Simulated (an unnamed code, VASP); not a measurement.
# CdSe in two plane-wave programs, part 3 of 3

Wanted: the spread between two codes on one cell, functional and k mesh. The cell is taken from a series of runs on this material, whose earlier steps may have relaxed, scaled, displaced or heated it; both programs get it as it stands.

VASP 6.6.1 and the unnamed code.

So far: Starting point; VASP: zone-centre phonons, PBEsol, pair 1; the unnamed code: zone-centre phonons, PBEsol, pair 1; Comparison; the unnamed code: zone-centre phonons, PBEsol, pair 2; VASP: zone-centre phonons, PBEsol, pair 2.

**8. The unnamed code: zone-centre phonons, PBEsol, pair 3**

Level of this step: the unnamed code beside VASP: Kohn-Sham DFT, plane waves, PBEsol (unnamed code).

Second derivatives magnify differences that forces hide, and they need a tight electronic threshold.

The cell is taken from a series of runs on this material, whose earlier steps may have relaxed, scaled, displaced or heated it; both programs get it as it stands.

File input.yaml:

```yaml
crystal:
  lattice:
    - [4.2306131057, 0.0, 0.0]
    - [-2.1153065528, 3.777132395, 0.0]
    - [0.0, 0.0, 24.4]
  atoms:
    - { symbol: Cd, position: [0.335755044, 0.6715100879, 0.4184649635] }
    - { symbol: Se, position: [0.664244956, 0.3284899121, 0.4012071677] }
  periodic: [true, true, false]
kpoints:
  mp_grid: { grid: [9, 9, 1] }
hamiltonian:
  xc: pbesol
  pseudopotentials: { kind: paw, paw: { folder: soft_1 }, xc_functional: pbe }
scf:
  occupations: { method: fixed }
output:
  eigenvalues: true
phonons:
  method: dfpt
```

On the command line:

```bash
> dft run input.yaml --threads 4 --pin off --max-ram 16384MiB --backend cpu --events-out ev --progress --plain --runs-dir out
```

Numbers of over 12 decimals in the logs are rounded to 6 here.

Log:

```text
zone centre: on kpoints.mp_grid the ground state, and the responses unless they are solved on pairs of k-points, stand on 25 of the mesh's 81 k-points, reduced under 2 symmetry operations, with k and −k counted as one. Each operation leaves every solved displacement unchanged or reverses it
[...]
Crystal: 2 atoms, lattice volume = 389.902 Å³
[...]
k-point 2: bands = [... 14 lower, -12.8354, -7.8302, -6.6440, -6.0361, -2.5884, -0.8656 (-0.8657°), 0.1560, 0.5021]
  k-point 24: bands = [... 14 lower, -12.6790, -8.9139, -7.3843, -6.1264, -1.8740, -0.3750 (-0.3749°), 0.3324, 1.2153]
  ° read free of the cell's end (the report's vacuum.weakly_bound_levels)
[...]
ASR residual: 6.466e-5 → 0.000e0 eV/Å²; symmetrization residual: 1.478e-5 eV/Å²
  ASR residual per site (eV/Å²): 6.47e-5 3.53e-5
  Γ frequencies (cm⁻¹): 0.00 0.00 0.00 73.23 218.22 223.65
[...]
[key lines of the parts left out:]
SCF converged after 11 iterations
Free energy (F): -13608.826479 eV
Fermi energy:    -5.433122 eV
```

It took 45 s on 4 threads of Arm Neoverse V1, shared host; peak memory 1.2 GiB.

**9. VASP: zone-centre phonons, PBEsol, pair 3**

The same cell, functional and mesh now go to VASP, with its own data sets.

File INCAR:

```
SYSTEM = CdSe
PREC = Accurate
ENCUT = 500
EDIFF = 1E-08
NELM = 120
ISMEAR = 0
SIGMA = 0.01
LREAL = .FALSE.
ALGO = Normal
GGA = PS
NBANDS = 15
LORBIT = 11
LWAVE = .FALSE.
LCHARG = .FALSE.
ISIF = 2
IBRION = 8
LASPH = .TRUE.
GGA_COMPAT = .FALSE.
EFERMI = MIDGAP
NELMDL = -8
KPAR = 2
```

File POSCAR:

```
CdSe
1.0
    4.2306131057      0.0000000000      0.0000000000
   -2.1153065528      3.7771323950      0.0000000000
    0.0000000000      0.0000000000     24.4000000000
Cd Se
1 1
Direct
    0.3357550440      0.6715100879      0.4184649635
    0.6642449561      0.3284899121      0.4012071677
```

File KPOINTS:

```
Automatic mesh
0
Gamma
9 9 1
0 0 0
```

PAW data sets: Cd and Se (PBE family, release 64).

On the command line:

```bash
> mpirun -np 2 vasp_std
```

Log:

```text
[... set-up lines as in an earlier step ...]
 entering main loop
       N       E                     dE             d eps       ncg     rms          rms(c)
DAV:   1     0.144349248246E+03    0.14435E+03   -0.51360E+03   750   0.772E+02
DAV:   2     0.849676105959E+01   -0.13585E+03   -0.12623E+03  1011   0.185E+02
DAV:   3    -0.579331527180E+01   -0.14290E+02   -0.14211E+02   813   0.754E+01
DAV:   4    -0.608256622724E+01   -0.28925E+00   -0.28881E+00   974   0.108E+01
[...]
DAV:  27    -0.551731009871E+01   -0.44760E-07    0.89451E-10   725   0.553E-05    0.961E-06
DAV:  28    -0.551731011619E+01   -0.17477E-07    0.10991E-09   648   0.439E-05    0.124E-05
DAV:  29    -0.551731012065E+01   -0.44583E-08    0.12771E-09   690   0.178E-05
   1 F= -.55173101E+01 E0= -.55173101E+01  d E =0.000000E+00
 Linear response reoptimize wavefunctions to high precision
DAV:   1    -0.551731012181E+01   -0.11617E-08    0.13187E-09   697   0.945E-06
DAV:   2    -0.551731012179E+01    0.19554E-10    0.13368E-09   711   0.312E-06
[...]
RMM:  11    -0.838796353347E-01   -0.13724E-06    0.15511E-09  1321   0.337E-05    0.796E-06
RMM:  12    -0.838796181257E-01    0.17209E-07    0.84845E-10  1340   0.857E-06    0.230E-06
RMM:  13    -0.838796227233E-01   -0.45976E-08   -0.13453E-09  1316   0.638E-06    0.138E-06
 first order change of Fermi-energy  -0.68541E+00
 force on displaced ion       2 direction 2 :  -0.000  -8.821  -0.036
 Linear response progress:
  Degree of freedom:   6/  6
       N       E                     dE             d eps       ncg     rms          rms(c)
RMM:   1    -0.108610017577E+00   -0.10861E+00    0.72290E-02  1748   0.124E+00
RMM:   2    -0.107261188824E+00    0.13488E-02   -0.17110E-03  1194   0.254E-01    0.719E-02
RMM:   3    -0.107299007565E+00   -0.37819E-04   -0.99353E-05  1388   0.604E-02    0.456E-02
RMM:   4    -0.107385343880E+00   -0.86336E-04   -0.64028E-05  1418   0.384E-02    0.138E-02
[...]
RMM:  15    -0.107351929073E+00   -0.75834E-07    0.61163E-08  1535   0.565E-05    0.639E-06
RMM:  16    -0.107351916434E+00    0.12639E-07    0.11013E-07  1368   0.137E-05    0.313E-06
RMM:  17    -0.107351916330E+00    0.10380E-09    0.12389E-08  1458   0.181E-05    0.241E-06
 first order change of Fermi-energy  -0.70216E+00
 force on displaced ion       2 direction 3 :  -0.000  -0.031  -0.867
 Linear response finished
```

Hardware: 2 MPI ranks of AMD EPYC 7R43 (Zen 3), shared host.

From OUTCAR (step 9):

```text
  Total        1.1618297      0.7194037      0.0081604      0.0000000      0.0004191      0.0000000
  in kB        4.7741681      2.9561599      0.0335325      0.0000000      0.0017222      0.0000000
  external PRESSURE =       2.5879535 kB  Pullay stress =       0.0000000 kB

 POSITION                                       TOTAL-FORCE (eV/Angst)
 -----------------------------------------------------------------------------------
      0.00000      2.53638     10.21055         0.000000      0.000957      0.029904
      2.11531      1.24075      9.78945        -0.000000     -0.000957     -0.029904
 -----------------------------------------------------------------------------------
    total drift:                                0.000000      0.000221     -0.001048

[... 2 further parts left out ...]
```

**10. Comparison**

What differs besides the data sets and the points named for the pairs above, as far as they apply: the data sets hold 36 valence electrons in the unnamed code (on its PAW soft_1 files) and 18 in VASP. Total energies have different zeros and are not compared.

Compared:

| quantity | unnamed code | VASP | difference |
| --- | --- | --- | --- |
| optical mode 1 (cm⁻¹) | 73.2 | 71.8 | +1.93 % |
| optical mode 2 (cm⁻¹) | 218.2 | 222.1 | -1.73 % |
| optical mode 3 (cm⁻¹) | 223.7 | 227.6 | -1.75 % |

Modes are paired by rising frequency, not by their patterns, so a pair may set unlike modes beside each other; they are those without the splitting of longitudinal modes. Where the cell holds vacuum, a pressure given here is an average over it and none of the material.

**11. Outcome**

```json
{
  "r.m.s. difference of the optical zone-centre modes, each program's sorted by frequency (zone-centre phonons, PBEsol, pair 1)": "3.2 cm⁻¹",
  "difference in optical mode 2 to 3 (zone-centre phonons, PBEsol, pair 1)": "-1.7 %",
  "r.m.s. difference of the optical zone-centre modes, each program's sorted by frequency (zone-centre phonons, PBEsol, pair 2)": "3.4 cm⁻¹",
  "difference in optical mode 1 (zone-centre phonons, PBEsol, pair 2)": "+3.4 %",
  "r.m.s. difference of the optical zone-centre modes, each program's sorted by frequency (zone-centre phonons, PBEsol, pair 3)": "3.3 cm⁻¹",
  "difference in optical mode 1 (zone-centre phonons, PBEsol, pair 3)": "+1.9 %"
}
```

In words: The r.m.s. difference of the optical zone-centre modes, each program's sorted by frequency is 3.2 cm⁻¹ (zone-centre phonons, PBEsol, pair 1). The data sets hold unlike numbers of valence electrons (36 in the unnamed code and 18 in VASP), so part of the differences may come from the potentials. Among the rows given in per cent, the largest difference of the zone-centre phonons, PBEsol, pair 1 pair is in optical mode 2 to 3, -1.7 %. Among the rows given in per cent, the largest difference of the zone-centre phonons, PBEsol, pair 2 pair is in optical mode 1, +3.4 %. Among the rows given in per cent, the largest difference of the zone-centre phonons, PBEsol, pair 3 pair is in optical mode 1, +1.9 %. Such differences can come from data sets, numerical settings and the points named under the comparisons, not from the functional's error against experiment.

[Lines on the potential files, build, host, timing and source positions are cut from VASP's logs without a mark.]

[Logs are printed without paths, hosts, clocks, repeated set-up lines and the standing remarks that a program may print on its own settings, such as how far it seeks lower states.]

[Hosts, paths, dates, database ids (printed as entryN), source tags and the programs' standing remarks are cut or masked in the printed files.]

[VASP runs that did not converge can be left out without a line of their own.]
